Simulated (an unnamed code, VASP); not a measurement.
# Cross-check of Al17In7Ga32N56 (GaN/AlInN (0001) stack, 7 of 24 barrier cations In) between VASP and the unnamed code, part 2 of 2

Aim: how closely do two programs agree when they are given the same cell, functional and k mesh? The structure shown is the start of the unnamed-code relaxation below; VASP solves that cell, so the two are compared at the walk's first step.

VASP 6.6.1 and the unnamed code.

So far: Starting point; the unnamed code: relaxation, PBE.

## (3) VASP: single point, PBE, start cell

Level of this step: PBE; plane waves and PAW (Ga_d, N, Al, In_d) (VASP).

The same cell, functional, mesh and smearing now go to VASP, with its own data sets.

Lines of VASP's logs that name or quote its potential files are left out.

INCAR

```
SYSTEM = Al17In7Ga32N56
PREC = Accurate
ENCUT = 520
EDIFF = 1E-06
NELM = 120
ISMEAR = -1
SIGMA = 0.025
LREAL = Auto
ALGO = Normal
GGA = PE
NBANDS = 512
LORBIT = 11
LWAVE = .FALSE.
LCHARG = .FALSE.
ISIF = 2
LASPH = .TRUE.
GGA_COMPAT = .FALSE.
EFERMI = MIDGAP
KPAR = 4
```

POSCAR

```
Al17In7Ga32N56
1.0
    6.4400000000      0.0000000000      0.0000000000
   -3.2200000000      5.5772000000      0.0000000000
    0.0000000000      0.0000000000     35.9600000000
Ga N Al In
32 56 17 7
Direct
    0.1696336883      0.3316897368      0.0175806452
    0.0030463048      0.9979559636      0.0907897664
    0.1654043392      0.3322993617      0.1639905451
    0.0008820940      0.0015778527      0.2359093437
    0.1678580538      0.3314925052      0.3091796440
    0.9978627168      0.9989241914      0.3817992214
    0.1643902648      0.3339668651      0.4556395996
    0.0005379979      0.0045542566      0.5278309232
    0.1672878998      0.8336441225      0.0175194661
    0.0030460531      0.5005020440      0.0905005562
    0.1659159920      0.8334468909      0.1632591769
    0.0017450964      0.5015957828      0.2359204672
    0.1660933624      0.8334289608      0.3086596218
    0.9990413342      0.4964677616      0.3820800890
    0.1655586298      0.8312414832      0.4554810901
    0.0042460386      0.5009144374      0.5273109010
    0.6692233051      0.3282292190      0.0175305895
    0.4998038832      0.9993903751      0.0912096774
    0.6641251749      0.3341820268      0.1637208009
    0.5016270904      0.0006454852      0.2364905451
    0.6725988508      0.3363157140      0.3095105673
    0.5032863983      0.0028150326      0.3819187987
    0.6611972859      0.3286057520      0.4542602892
    0.4974371509      0.9963960410      0.5282703003
    0.6627633147      0.8385390519      0.0179505006
    0.5001779673      0.4983683569      0.0907007786
    0.6685939270      0.8365667360      0.1636290323
    0.5040119254      0.5041418633      0.2366907675
    0.6649741561      0.8366563867      0.3091295884
    0.5014545713      0.5024743599      0.3821190211
[... 76 atom lines left out ...]
    0.1645321201      0.8348095819      0.5993298109
    0.1680911925      0.8336979129      0.7380700779
    0.9959979350      0.4934554974      0.8080005562
    0.6690029615      0.8315462956      0.7393103448
    0.4971419940      0.4976690813      0.8075111235
    0.5025309768      0.5030122642      0.9461902113
```

KPOINTS

```
Automatic mesh
0
Gamma
3 3 1
0 0 0
```

PAW data sets: Ga_d, N, Al and In_d (PBE family, release 64).

The run is started by

```console
$ mpirun -np 16 vasp_std
```

Numbers of over 12 decimals in the logs are rounded to 6 here.

Log:

```text
[banner, memory and clock lines left out]
running   16 mpi-ranks, on    1 nodes
[...]
|                                                                             |
|           W    W    AA    RRRRR   N    N  II  N    N   GGGG   !!!           |
|           W    W   A  A   R    R  NN   N  II  NN   N  G    G  !!!           |
|           W    W  A    A  R    R  N N  N  II  N N  N  G       !!!           |
|           W WW W  AAAAAA  RRRRR   N  N N  II  N  N N  G  GGG   !            |
|           WW  WW  A    A  R   R   N   NN  II  N   NN  G    G                |
|           W    W  A    A  R    R  N    N  II  N    N   GGGG   !!!           |
|                                                                             |
|     For optimal performance we recommend to set                             |
|       NCORE = 2 up to number-of-cores-per-socket                            |
|     NCORE specifies how many cores store one orbital (NPAR=cpu/NCORE).      |
|     This setting can greatly improve the performance of VASP for DFT.       |
|     The default, NCORE=1 might be grossly inefficient on modern             |
|     multi-core architectures or massively parallel machines. Do your        |
|     Unfortunately you need to use the default for GW and RPA                |
|     calculations (for HF NCORE is supported but not extensively tested      |
|     yet).                                                                   |
|                                                                             |

 LDA part: xc-table for (Slater+PW92), standard interpolation
 POSCAR, INCAR and KPOINTS ok, starting setup
[...]
entering main loop
       N       E                     dE             d eps       ncg     rms          rms(c)
DAV:   1     0.149878905562E+05    0.14988E+05   -0.29324E+05  5120   0.265E+03
DAV:   2     0.341268450028E+04   -0.11575E+05   -0.10930E+05  5120   0.783E+02
DAV:   3    -0.178789599972E+03   -0.35915E+04   -0.33160E+04  6176   0.309E+02
DAV:   4    -0.751351299837E+03   -0.57256E+03   -0.55443E+03  6088   0.125E+02
[...]
DAV:  19    -0.700760378198E+03    0.60919E-06   -0.10347E-05  6824   0.262E-02    0.372E-03
DAV:  20    -0.700760379093E+03   -0.89459E-06   -0.12481E-05  5744   0.123E-02    0.591E-03
DAV:  21    -0.700760379294E+03   -0.20114E-06   -0.26542E-06  3920   0.472E-03
   1 F= -.70076038E+03 E0= -.70076038E+03  d E =-.583299E-14
```

From OUTCAR (step 3):

```text
  FREE ENERGIE OF THE ION-ELECTRON SYSTEM (eV)
  ---------------------------------------------------
  free  energy   TOTEN  =      -700.7603792941 eV

  energy  without entropy=     -700.7603792941  energy(sigma->0) =     -700.76037929
```

The run ends at a pressure of 9.04 GPa, with forces up to 6.9 eV/Å.

## (4) Side by side

Known differences besides the potentials themselves: the cutoff is 420 eV in the unnamed code and 520 eV in VASP (PREC = Accurate, projectors in real space). Total energies have different zeros and are not compared.

Forces on 10 of the 112 atoms, those with the largest forces and the largest differences (eV/Å; atoms numbered as in POSCAR):

| atom | unnamed code x, y, z | VASP x, y, z |
| --- | --- | --- |
| N42 | -0.367, 4.718, -3.082 | -0.362, 4.730, -3.093 |
| N43 | 0.094, -4.773, -3.056 | 0.095, -4.778, -3.064 |
| N55 | 0.200, -0.084, 6.403 | 0.200, -0.086, 6.388 |
| N58 | -4.806, 2.442, 4.178 | -4.810, 2.444, 4.168 |
| N71 | -0.538, -5.070, -3.540 | -0.532, -5.076, -3.552 |
| N85 | -0.003, 4.203, 5.496 | -0.003, 4.217, 5.461 |
| N86 | 4.342, 2.319, 4.282 | 4.349, 2.323, 4.277 |
| In106 | 0.154, -1.212, -0.135 | 0.149, -1.188, -0.103 |
| In107 | 0.295, -0.616, -1.981 | 0.281, -0.604, -1.934 |
| In109 | -0.033, 1.128, -1.352 | -0.046, 1.114, -1.319 |

The forces differ by 7.0 meV/Å r.m.s., which is 0.5 % of the r.m.s. force of 1.382 eV/Å (both taken over all components).

## (5) Summary of results

| Item | Value |
| --- | --- |
| r.m.s. force difference (single point, PBE, start cell) | 0.51 % of the r.m.s. force |

**Reading.** The r.m.s. force difference is 0.51 % of the r.m.s. force (single point, PBE, start cell), within the 3 % picked in this series as the mark of a large difference. VASP runs on this material, other cells and data sets included, that failed, so that no pair exists: single point, PBE (timeout). Such differences can come from data sets, numerical settings and the points named under the comparisons, not from the functional's error against experiment.

[Lines on the potential files, build, host, timing and source positions are cut from VASP's logs without a mark.]

[Logs are printed without paths, hosts, clocks, repeated set-up lines and the standing remarks that a program may print on its own settings, such as how far it seeks lower states.]

[Hosts, paths, dates, database ids (printed as entryN), source tags and the programs' standing remarks are cut or masked in the printed files.]

[VASP runs that did not converge can be left out without a line of their own.]
